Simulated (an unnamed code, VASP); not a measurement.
**CuF in two plane-wave programs**

Wanted: the spread between two codes on one cell, functional and k mesh. The cell is generated by rule, not measured, and may not be a known phase. Of the first pair: The two relaxations start from unlike cells of this crystal (the structure described is the unnamed code's start), so only their ends are compared.

Calculated with the unnamed code; plane waves, with VASP 6.6.1 beside it; r2SCAN.

## (1) The starting structure

It takes space group Pm-3m (No. 221, cubic). The conventional cell has a = 2.522 Å, b = 2.522 Å, c = 2.522 Å, α = 90.00°, β = 90.00°, γ = 90.00°. Cu has 8 F at 2.18 Å nearest. F has 8 Cu at 2.18 Å nearest. Farther neighbours and most contacts between anions are not listed.

## (2) the unnamed code: relaxation of cell and atoms, r2SCAN, pair 1

The unnamed code runs on its default PAW (the set named soft_2) files.

The relaxed volume is the usual yardstick between codes: in a stiff, nearly cubic crystal its relative difference is about their pressure difference at one cell divided by the bulk modulus.

Input file input.yaml:

```yaml
crystal:
  lattice:
    - [2.52187, 0.0, 0.0]
    - [0.0, 2.52187, 0.0]
    - [0.0, 0.0, 2.52187]
  atoms:
    - { symbol: Cu, position: [0.0, 0.0, 0.0] }
    - { symbol: F, position: [0.5, 0.5, 0.5] }
kpoints:
  mp_grid: { grid: [8, 8, 8] }
hamiltonian:
  xc: r2scan
scf:
  occupations: { method: gaussian, width: 0.1 }
output:
  forces: true
  stress: true
  eigenvalues: true
relax:
  adjacent_minimum: "off"
  f_tol: 0.05
  max_steps: 80
  cell: { stress_tol: 0.5 }
```

On the command line:

```bash
> dft run input.yaml --threads 4 --pin off --max-ram 7168MiB --backend cpu --events-out ev --progress --plain --runs-dir out
```

Numbers of over 12 decimals in the logs are rounded to 6 here.

Output:

```text
The last accepted step is kept in <dir> (removed where the run ends without a failure and the disk answers)
Engine: dft, aarch64-unknown-linux-gnu
Pseudopotentials: kind: paw
Pseudopotential: Cu, paw, valence charge 19, recommended cutoff 500 eV (meta_gga), Cu.paw
Pseudopotential: F, paw, valence charge 7, recommended cutoff 500 eV (meta_gga), F.paw
Functional definition: r2SCAN
  parameter k0 = 0.174
  parameter k1 = 0.065
  parameter a1 = 4.9479
  exchange = r2scan_x(k0 = k0, k1 = k1, a1 = a1)
  correlation = r2scan_c
Crystal: 2 atoms, lattice volume = 16.039 Å³
Basis set: ecut = 500 eV, 437 PW (Γ), exchange–correlation on 80×80×80 points (64 copies of the dense FFT grid, shifted against one another)
Bands: 17, of which v1, the nominal top of the filled ones, is band 13 counted from 1 (12 counted from 0)
Symmetry: 48 space group operations
Space group: Pm-3m (ITA 221), of the structure as read, at distance tolerance 2.5e-5 Å
k-points: 35 of 512
Non-local potential: Cu, projectors of the file, l = 0: 3, l = 1: 2, l = 2: 3, l = 3: 1
Non-local potential: F, projectors of the file, l = 0: 2, l = 1: 2, l = 2: 1
PAW form: soft (Blöchl's): semilocal exchange-correlation on the pseudo side does not see the compensation charge
PAW frozen core: Cu, regenerated for the run's functional (the file was generated under x = pbe(κ = 0.804, μ = 0.219515), c = pbe(β = 0.066725))
PAW frozen core: F, regenerated for the run's functional (the file was generated under x = pbe(κ = 0.804, μ = 0.219515), c = pbe(β = 0.066725))
PAW one-centre angular grid: Cu, 590 points (default); XC on 160 Gauss nodes
PAW one-centre angular grid: F, 302 points (default); XC on 160 Gauss nodes
Initial density: superposition of atomic densities (neutral atoms: chi_scale 0, normalization atom), corrected by the library's trained network
Initial wavefunctions: pseudopotential atomic-orbital guess
Functional: x = r2scan, c = r2scan; τ floored in thin density (d = 2e-4 eV/Å³)
SCF iter   1: F=—  HF=-7439.351409 eV  |F-HF|=—  |Δ(HF+E_count)|=         —  Δρ=6.00e-2  dr2=3.11e-1  dr2_τ=2.70e-2  ethr=1.77e-3  ⟨swp⟩=4.5  Hψ=2498  notcnv=0
preconditioner: auto → none  [insulator: Δε(μ)=0.171 eV  Ē_g=18.569 eV  σ=0.100 eV  W_gap=0.76  n_scr=6 (ndim 8)  ℏωp=39.3 eV  f_vac=0.000  D(μ)=0.22/eV (n_scr^D=0)  ε∞_Penn≈5.5]
SCF iter   2: F=—  HF=-7439.402497 eV  |F-HF|=—  |Δ(HF+E_count)|=   5.11e-2  Δρ=5.00e-2  dr2=2.36e-1  dr2_τ=6.41e-3  ethr=1.19e-3  ⟨swp⟩=2.9  Hψ=1255  notcnv=0
SCF iter   3: F=—  HF=-7439.323686 eV  |F-HF|=—  |Δ(HF+E_count)|=   7.88e-2  Δρ=1.11e-2  dr2=9.90e-3  dr2_τ=3.53e-4  ethr=9.08e-4  ⟨swp⟩=2.2  Hψ=1147  notcnv=0
SCF iter   4: F=—  HF=-7439.323036 eV  |F-HF|=—  |Δ(HF+E_count)|=   6.50e-4  Δρ=2.52e-3  dr2=5.50e-4  dr2_τ=3.66e-5  ethr=3.81e-5  ⟨swp⟩=1.0  Hψ=798  notcnv=0
SCF iter   5: F=—  HF=-7439.322965 eV  |F-HF|=—  |Δ(HF+E_count)|=   7.10e-5  Δρ=4.02e-4  dr2=1.55e-5  dr2_τ=1.07e-6  ethr=2.11e-6  ⟨swp⟩=2.5  Hψ=843  notcnv=0
SCF iter   6: F=—  HF=-7439.322971 eV  |F-HF|=—  |Δ(HF+E_count)|=   5.57e-6  Δρ=5.10e-5  dr2=1.96e-7  dr2_τ=2.71e-8  ethr=5.96e-8  ⟨swp⟩=2.4  Hψ=853  notcnv=0
SCF iter   7: F=-7439.322971 eV  HF=-7439.322971 eV  |F-HF|=7.70e-8  |Δ(HF+E_count)|=   3.00e-8  Δρ=3.05e-5  dr2=7.06e-8  dr2_τ=1.04e-9  ethr=3.85e-10  ⟨swp⟩=5.1  Hψ=2647  notcnv=0
SCF 1 converged in 7 iterations: F = -7439.322971 eV  dr2 = 7.06e-8
  greatest PAW one-centre occupation: 1.001 electrons in one spin orbital (limit 2), on the Cu atom at site 0 (counted from 0), in its partial waves of l = 1
relax step   1: F+E_penalty+E_count = -7439.32297057 eV  Δ(F+E_penalty+E_count) = +0.000e0 eV  max|allowed force component| = 1.683e-29 eV/Å  Δτ_max = 0.0000 Å  P = +50.871 GPa  Ω = 16.039 Å³  (7 SCF iters, dr2 threshold 1.00e-7 eV, accepted)
[...]
relax step   4: F+E_penalty+E_count = -7439.87674203 eV  Δ(F+E_penalty+E_count) = -1.837e-2 eV  max|allowed force component| = 7.067e-30 eV/Å  Δτ_max = 0.0000 Å  P = -0.811 GPa  Ω = 20.642 Å³  energy of the carried Pulay correction = -7.574e-3 eV  (9 SCF iters, dr2 threshold 2.00e-7 eV, accepted)
[...]
relax step   5: F+E_penalty+E_count = -7439.87729607 eV  Δ(F+E_penalty+E_count) = -5.540e-4 eV  max|allowed force component| = 2.945e-29 eV/Å  Δτ_max = 0.0000 Å  P = -0.016 GPa  Ω = 20.502 Å³  energy of the carried Pulay correction = -7.385e-3 eV  (7 SCF iters, dr2 threshold 2.00e-7 eV, accepted)
[...]
relax step   6: F+E_penalty+E_count = -7439.88617230 eV  Δ(F+E_penalty+E_count) = -8.876e-3 eV  max|allowed force component| = 2.892e-29 eV/Å  Δτ_max = 0.0000 Å  P = +0.214 GPa  Ω = 20.502 Å³  stress off target by 2.14e-1 GPa  SCF on the basis re-selected at this cell (its energy is not comparable with the rows above)  (7 SCF iters)
basis re-selected at this cell: Δ(F+E_penalty+E_count) = -8.876e-3 eV, ΔP = +0.230 GPa vs the last step (what re-selecting the basis moved, of the pressure what is left beyond the Pulay correction that the steps carried, after the strain that the cell walked since its last selection, with what the two solves' SCF thresholds leave and, on support functions, any second-order correction that the steps lacked; it is no m [...]
SCF converged after 7 iterations
Free energy (F): -7439.886172 eV
Harris-Foulkes:  -7439.886172 eV  (|F-HF|=9.04e-10)
Internal energy: -7439.882579 eV  (E = F + TS)
E sigma→0 (E₀):  -7439.884376 eV
Entropy (-TS):   -0.003593 eV (-1.796 meV/atom)
Fermi energy:    11.422591 eV
--- Per-component energies (eV) ---
  E_band       = -447.844308
  E_kinetic    = 508.705253
  E_local      = -4886.165972  (includes V_loc(G=0)·N_el)
  E_nonlocal   = 494.306744
  E_hartree    = 2127.865522
  E_xc         = -159.459234
  E_vxc        = -234.387434  (∫ρ·V_xc dr)
  E_paw        = -1903.477835  (= ΣΔE_a)
  E_vpaw       = -602.308621  (= ΣTr[D̂ρ^β])
  E_aug_tail   = 0.001042  (compensation charges beyond the density's cutoff)
  E_vtau       = 16.271140  (kinetic-family band-sum trace: ∫τ·v_τ [+ j·A + Jᵃ·Aᵃ] dr)
  E_ewald      = -3621.325599
  E_core_change = -0.332500  (= ΣΔE_core)
  E_smearing   = -0.003593  (= −TS)
  E_closure    = 0.000000  (closes the sum)
  Σ components = -7439.886172   (vs F -7439.886172, Δ=0.00e0)
--- Forces (eV/Å), atoms counted from 1 ---
  atom   1  Cu     0.00000000    -0.00000000     0.00000000
  atom   2  F      0.00000000     0.00000000    -0.00000000
  max |Σ_I F_I| component: 6.00e-29 eV/Å
--- Stress (GPa, compression-positive) ---
        0.214333       0.000000      -0.000000
        0.000000       0.214333       0.000000
       -0.000000       0.000000       0.214333
  P = ⅓ Tr σ = 0.2143 GPa (2.143 kbar)
--- Band table (eV; the first three rows and the last of 35) ---
  k-point 0: bands = [... 9 lower, 9.4740, 9.8675, 10.9825, 10.9825, 10.9825, 27.3874, 27.3874, 29.3033]
  k-point 1: bands = [... 9 lower, 9.6988, 10.6442, 10.9900, 11.0046, 11.0046, 25.1761, 27.5565, 29.2815]
  k-point 2: bands = [... 9 lower, 10.2131, 11.0081, 11.0620, 11.0620, 12.1801, 22.1298, 28.0646, 29.1739]
  k-point 34: bands = [... 9 lower, 11.2769, 11.2769, 11.3914, 11.3914, 18.8377, 18.8377, 18.8377, 23.5481]
--- Relaxed structure (5 steps of the walk, 5 accepted, 1 SCFs on fresh bases) ---
  F+E_penalty+E_count = -7439.88617230 eV   max|allowed force component| = 2.892e-29 eV/Å   (the final SCF, on the basis selected at the relaxed cell)
  cell:  # Å, volume = 20.5018 Å³
    - [2.736933, 0, 0]
    - [0, 2.736933, 0]
    - [0, 0, 2.736933]
  atoms:
    - { symbol: Cu, position: [0, 0, 0] }
    - { symbol: F, position: [0.500000, 0.500000, 0.500000] }
```

Elapsed: 3.7 s, on 4 threads of Arm Neoverse V1, shared host.

In the SCF lines HF is the Harris–Foulkes energy and dr2 the Hartree energy of the density residual, in eV; the loop may stop once dr2 is under the threshold and the program's other checks hold. Hψ counts applications of the Hamiltonian.

## (3) VASP: relaxation of cell and atoms, r2SCAN, pair 1

Its own start cell and the same functional, mesh and smearing now go to VASP, with its own data sets.

Lines of VASP's logs that name or quote its potential files are left out.

Input file INCAR:

```
SYSTEM = CuF
PREC = Accurate
ENCUT = 660
EDIFF = 1E-07
NELM = 120
ISMEAR = 0
SIGMA = 0.1
LREAL = .FALSE.
ALGO = Normal
METAGGA = R2SCAN
LASPH = .TRUE.
NBANDS = 15
LORBIT = 11
LWAVE = .FALSE.
LCHARG = .FALSE.
ISIF = 3
IBRION = 2
NSW = 80
EDIFFG = -0.005
GGA_COMPAT = .FALSE.
NELMIN = 4
LMIXTAU = .TRUE.
KPAR = 2
```

Input file POSCAR:

```
CuF
1.0
    2.7404300774      0.0000000000      0.0000000000
    0.0000000000      2.7404300774      0.0000000000
    0.0000000000      0.0000000000      2.7404300774
Cu F
1 1
Direct
    0.0000000000      0.0000000000      0.0000000000
    0.5000000000      0.5000000000      0.5000000000
```

Input file KPOINTS:

```
Automatic mesh
0
Gamma
8 8 8
0 0 0
```

Potentials, in the order of the species: Cu and F (PBE family, release 64).

On the command line:

```bash
> mpirun -np 2 vasp_std
```

Output:

```text
[banner, memory and clock lines left out]
running    2 mpi-ranks, on    1 nodes
 distrk:  each k-point on    1 cores,    2 groups
 distr:  one band on    1 cores,    1 groups

 POSCAR found type information on POSCAR CuF
 POSCAR found :  2 types and       2 ions
|                                                                             |
|               ----> ADVICE to this user running VASP <----                  |
|                                                                             |
|     You enforced a specific xc type in the INCAR file but a different       |
|     [... a line on the potential file left out ...]
|     I HOPE YOU KNOW WHAT YOU ARE DOING!                                     |
|                                                                             |

 LDA part: xc-table for (None), standard interpolation
 POSCAR, INCAR and KPOINTS ok, starting setup
 FFT: planning ... GRIDC
 FFT: planning ... GRID_SOFT
 FFT: planning ... GRID
 WAVECAR not read
 entering main loop
       N       E                     dE             d eps       ncg     rms          rms(c)
DAV:   1     0.105835118332E+03    0.10584E+03   -0.11364E+04  1151   0.236E+03
DAV:   2    -0.136608808621E+02   -0.11950E+03   -0.10687E+03  1120   0.353E+02
DAV:   3    -0.205536663647E+02   -0.68928E+01   -0.66941E+01  1242   0.872E+01
DAV:   4    -0.206250393074E+02   -0.71373E-01   -0.71351E-01  1204   0.856E+00
DAV:   5    -0.206261652537E+02   -0.11259E-02   -0.11259E-02  1387   0.111E+00    0.647E+00
DAV:   6    -0.167533554052E+02    0.38728E+01   -0.81646E+00  1274   0.793E+01    0.684E+00
DAV:   7    -0.157421154705E+02    0.10112E+01   -0.25439E+00  1225   0.500E+01    0.207E+00
DAV:   8    -0.157548603757E+02   -0.12745E-01   -0.30322E-01  1344   0.129E+01    0.521E-01
DAV:   9    -0.156846759614E+02    0.70184E-01   -0.54645E-02  1305   0.370E+00    0.374E-01
DAV:  10    -0.157542046399E+02   -0.69529E-01   -0.77103E-02  1302   0.501E+00    0.423E-01
DAV:  11    -0.157549870287E+02   -0.78239E-03   -0.20927E-03  1385   0.109E+00    0.276E-01
DAV:  12    -0.157550191982E+02   -0.32169E-04   -0.19947E-03  1260   0.103E+00    0.116E-01
DAV:  13    -0.157548129189E+02    0.20628E-03   -0.20390E-04  1467   0.367E-01    0.541E-02
DAV:  14    -0.157549088030E+02   -0.95884E-04   -0.20630E-04  1415   0.348E-01    0.969E-03
DAV:  15    -0.157548987609E+02    0.10042E-04   -0.12192E-05  1421   0.557E-02    0.506E-03
DAV:  16    -0.157549087554E+02   -0.99945E-05   -0.28866E-06  1135   0.236E-02    0.501E-03
DAV:  17    -0.157549087430E+02    0.12435E-07   -0.19685E-06  1471   0.304E-02    0.150E-03
DAV:  18    -0.157549089134E+02   -0.17040E-06   -0.14751E-07   690   0.917E-03    0.232E-04
DAV:  19    -0.157549088500E+02    0.63421E-07   -0.30414E-08   588   0.384E-03
   1 F= -.15754909E+02 E0= -.15752933E+02  d E =-.157549E+02
 curvature:   0.00 expect dE= 0.000E+00 dE for cont linesearch  0.000E+00
 trial: gam= 0.00000 g(F)=  0.000E+00 g(S)=  0.123E-03 ort = 0.000E+00 (trialstep = 0.100E+01)
 search vector abs. value=  0.123E-03
 bond charge predicted
       N       E                     dE             d eps       ncg     rms          rms(c)
DAV:   1    -0.157575456700E+02   -0.26368E-02   -0.35223E-02  1050   0.383E+00    0.417E-01
DAV:   2    -0.157555788695E+02    0.19668E-02   -0.11712E-02  1050   0.268E+00    0.157E-01
DAV:   3    -0.157550812446E+02    0.49762E-03   -0.23921E-03  1106   0.147E+00    0.794E-02
DAV:   4    -0.157550108187E+02    0.70426E-04   -0.86493E-05  1439   0.257E-01    0.330E-02
DAV:   5    -0.157549901177E+02    0.20701E-04   -0.17550E-05  1509   0.757E-02    0.647E-03
DAV:   6    -0.157549915049E+02   -0.13872E-05   -0.54233E-06  1290   0.364E-02    0.363E-03
DAV:   7    -0.157549920860E+02   -0.58116E-06   -0.23648E-06  1336   0.261E-02    0.121E-03
DAV:   8    -0.157549924622E+02   -0.37623E-06   -0.60978E-07  1377   0.134E-02    0.988E-04
DAV:   9    -0.157549925226E+02   -0.60394E-07   -0.34918E-08   574   0.551E-03
   2 F= -.15754993E+02 E0= -.15753042E+02  d E =-.836727E-04
 trial-energy change:   -0.000084  1 .order   -0.000066   -0.000123   -0.000009
 step:   1.0408(harm=  1.0808)  dis= 0.00000  next Energy=   -15.754993 (dE=-0.839E-04)
 reached required accuracy - stopping structural energy minimisation
```

Hardware: 2 MPI ranks of AMD EPYC 9R45 (Zen 5), shared host.

OUTCAR, selected parts (step 3):

```text
ion  position               nearest neighbor table
   1  0.000  0.000  0.000-
   2  0.500  0.500  0.500-

  LATTYP: Found a simple cubic cell.
 ALAT       =     2.7404300774

 Subroutine GETGRP returns: Found 48 space group operations
 (whereof 48 operations were pure point group operations)

The static configuration has the point symmetry O_h .

 Found     35 irreducible k-points:

   k-points           NKPTS =     35   k-points in BZ     NKDIM =     35   number of bands    NBANDS=     15

   dimension x,y,z NGX =    24 NGY =   24 NGZ =   24
   dimension x,y,z NGXF=    48 NGYF=   48 NGZF=   48

   ENCUT  =  660.0 eV  48.51 Ry    6.96 a.u.   5.74  5.74  5.74*2*pi/ulx,y,z

   NELECT =      18.0000    total number of electrons

 k-points in reciprocal lattice and weights: Automatic mesh
   0.00000000  0.00000000  0.00000000       0.002
   0.12500000  0.00000000  0.00000000       0.012
   0.25000000  0.00000000  0.00000000       0.012
   0.37500000  0.00000000  0.00000000       0.012
   0.50000000  0.00000000  0.00000000       0.006
   0.12500000  0.12500000  0.00000000       0.023
   0.25000000  0.12500000  0.00000000       0.047
   0.37500000  0.12500000  0.00000000       0.047
   0.50000000  0.12500000  0.00000000       0.023
[...]
0.50000000  0.50000000  0.37500000       0.012
   0.50000000  0.50000000  0.50000000       0.002

 average (electrostatic) potential at core
       1 -69.8960       2 -79.5291

 E-fermi :   4.9592

 k-point     1 :       0.0000    0.0000    0.0000
  band No.  band energies     occupation
    ...
      6       3.0049      2.00000
      7       3.3708      2.00000
      8       4.5156      2.00000
      9       4.5156      2.00000
     10       4.5156      2.00000
     11      20.8888      0.00000
     12      20.8888      0.00000
     13      22.8380      0.00000
     14      22.8380      0.00000
     15      22.8380      0.00000

 k-point     2 :       0.1250    0.0000    0.0000
  band No.  band energies     occupation
    ...
      6       3.2303      2.00000
      7       4.1513      2.00000
      8       4.5231      2.00000
      9       4.5378      2.00000
     10       4.5378      2.00000
     11      18.6878      0.00000
     12      21.0558      0.00000
     13      22.8137      0.00000
     14      22.8137      0.00000
     15      24.9088      0.00000

 k-point     3 :       0.2500    0.0000    0.0000
  band No.  band energies     occupation
    ...
      5       3.1193      2.00000
      6       3.7472      2.00000
      7       4.5414      2.00000
      8       4.5956      2.00000
      9       4.5956      2.00000
     10       5.6882      0.00000
     11      15.6406      0.00000
     12      21.5570      0.00000
     13      22.6980      0.00000
     14      22.6980      0.00000
    ...

  Total       -0.0030761     -0.0030761     -0.0030761     -0.0000000     -0.0000000      0.0000000
  in kB       -0.2401897     -0.2401897     -0.2401897     -0.0000000     -0.0000000      0.0000000
  external PRESSURE =      -0.2401897 kB  Pullay stress =       0.0000000 kB

  energy-cutoff  :      660.00
  volume of cell :       20.52
      direct lattice vectors                 reciprocal lattice vectors
     2.737710256 -0.000000000  0.000000000     0.365268749  0.000000000  0.000000000
    -0.000000000  2.737710256  0.000000000     0.000000000  0.365268749  0.000000000
    -0.000000000 -0.000000000  2.737710256    -0.000000000 -0.000000000  0.365268749

 POSITION                                       TOTAL-FORCE (eV/Angst)
 -----------------------------------------------------------------------------------
      0.00000      0.00000      0.00000         0.000000      0.000000      0.000000
      1.36886      1.36886      1.36886        -0.000000     -0.000000      0.000000
 -----------------------------------------------------------------------------------
    total drift:                                0.000000      0.000000     -0.000000

  FREE ENERGIE OF THE ION-ELECTRON SYSTEM (eV)
  ---------------------------------------------------
  free  energy   TOTEN  =       -15.7549925226 eV

  energy  without entropy=      -15.7510905569  energy(sigma->0) =      -15.75304154

 reached required accuracy - stopping structural energy minimisation

 total charge
# of ion       s       p       d       tot
------------------------------------------
    1        0.197   0.150   9.456   9.803
    2        1.749   4.317   0.000   6.066
--------------------------------------------------
tot          1.945   4.467   9.456  15.868

[... 3 further parts left out ...]
```

CONTCAR:

```
CuF
   1.00000000000000
     2.7377102563517992   -0.0000000000000000    0.0000000000000000
    -0.0000000000000000    2.7377102563517992    0.0000000000000000
    -0.0000000000000000   -0.0000000000000000    2.7377102563517992
  Cu              F
     1     1
Direct
     0.0000000000000000    0.0000000000000000    0.0000000000000000
     0.5000000000000000    0.5000000000000000    0.5000000000000000
```

This run has no spin polarisation, so a moment on Cu, if there is one, isn't seen. The k-mesh is coarse for a metal. Oxides and halides of Cu are often magnetic insulators, and a metal at this level, without U or exact exchange, may be an artefact. The run keeps the 48 symmetry operations of its start, so it cannot find a distortion of lower symmetry.

## (4) Comparison

Known differences besides the potentials themselves: VASP keeps PBE cores, the unnamed code makes them for the functional; the data sets hold 26 valence electrons in the unnamed code (on its default PAW (the set named soft_2) files) and 18 in VASP; the cutoff is 500 eV in the unnamed code and 660 eV in VASP; the unnamed code adds a Pulay correction to the stress that steers its cell, VASP none. Total energies have different zeros and are not compared.

The two programs side by side:

```
                                         quantity  unnamed  VASP  difference
                                      volume (Å³)   20.50  20.52     -0.09 %
edge a after relaxation, in the typed setting (Å)   2.737  2.738     -0.03 %
```

[end of part 1 of 2]

[Lines on the potential files, build, host, timing and source positions are cut from VASP's logs without a mark.]

[Logs are printed without paths, hosts, clocks, repeated set-up lines and the standing remarks that a program may print on its own settings, such as how far it seeks lower states.]

[Hosts, paths, dates, database ids (printed as entryN), source tags and the programs' standing remarks are cut or masked in the printed files.]

[VASP runs that did not converge can be left out without a line of their own.]
